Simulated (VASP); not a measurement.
An input for the unnamed code (written as the equivalent of a VASP run, and not itself run):

Unnamed-code input:
```yaml
crystal:
  lattice:
    - [3.8996340, 0.0000000, 0.0000000]
    - [0.0000000, 3.8655360, 0.0000000]
    - [0.0000000, 0.0000000, 3.8663540]
  atoms:
    - { symbol: Tl, position: [0.0000000, 0.0000000, 0.0000000] }
    - { symbol: Cl, position: [0.5070500, 0.5000000, 0.5000000] }
kpoints:
  mp_grid: { grid: [6, 6, 6] }
hamiltonian:
  xc: pbe
  pseudopotentials: { kind: paw }
scf:
  occupations: { method: gaussian, width: 0.05 }
  max_iter: 100
output: { forces: true, stress: true, eigenvalues: true }
```

**Question.** Translate this input to VASP (INCAR, KPOINTS, POSCAR, choice of POTCAR).

**Answer.** One answer among several that fit: 
### POSCAR
```
TlCl
1
    3.8996340000     0.0000000000     0.0000000000
    0.0000000000     3.8655360000     0.0000000000
    0.0000000000     0.0000000000     3.8663540000
Tl Cl
1 1
Direct
  0.0000000000   0.0000000000   0.0000000000
  0.5070500000   0.5000000000   0.5000000000
```

INCAR:
```
SYSTEM=TlCl
PREC=Accurate; ENCUT=400; LREAL=.FALSE.
LASPH=.TRUE.
EDIFF=1E-6; NELM=100; ALGO=Normal
LMAXMIX=4
ISMEAR=0; SIGMA=0.05
GGA=PE
ISIF=2
LWAVE=.FALSE.; LCHARG=.FALSE.
```

KPOINTS:
```
Regular mesh
0
Gamma
6 6 6
0 0 0
```

POTCAR, in this order: Tl_d Cl (PBE.64 set). Program: vasp_std.

Limits of the translation: each code has its own PAW files, so the cut-off isn't converted (ENCUT is set for VASP's; basis.ecutwfc is left out, and the unnamed code then takes the one that its files recommend); the unnamed code stops its SCF on the density residual and VASP on the energy change (EDIFF).

The compound is TlCl in the CsCl type structure. The cell was not relaxed at this level, atoms are displaced from their ideal sites.
